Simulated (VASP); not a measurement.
Input:

```xyz
2
Lattice="0.0000 2.1950 2.1950 2.1950 0.0000 2.1950 2.1950 2.1950 0.0000" Properties=species:S:1:pos:R:3 pbc="T T T"
Nb     0.0000     0.0000     0.0000
N      2.1950     2.1950     2.1950
```

These are PBE GGA, VASP's PBE PAW potentials (set 64) (plane waves; VASP) values and carry that method's errors. Run with 520 eV cut-off, 13×13×13 Γ-centred mesh, first-order Methfessel-Paxton smearing of 0.10 eV, potentials Nb_sv N.

Question: Give the stress tensor in GPa (positive for a compressed cell).

Answer: 
```
6.13  0.00  0.00
0.00  6.13  0.00
0.00  0.00  6.13
```
The pressure is its mean diagonal, 6.13 GPa.

The compound is NbN in the rock salt structure, the cubic δ form, which competes with hexagonal ones. The cell was not relaxed at this level. VASP warned that the highest band is occupied, so more bands are needed.
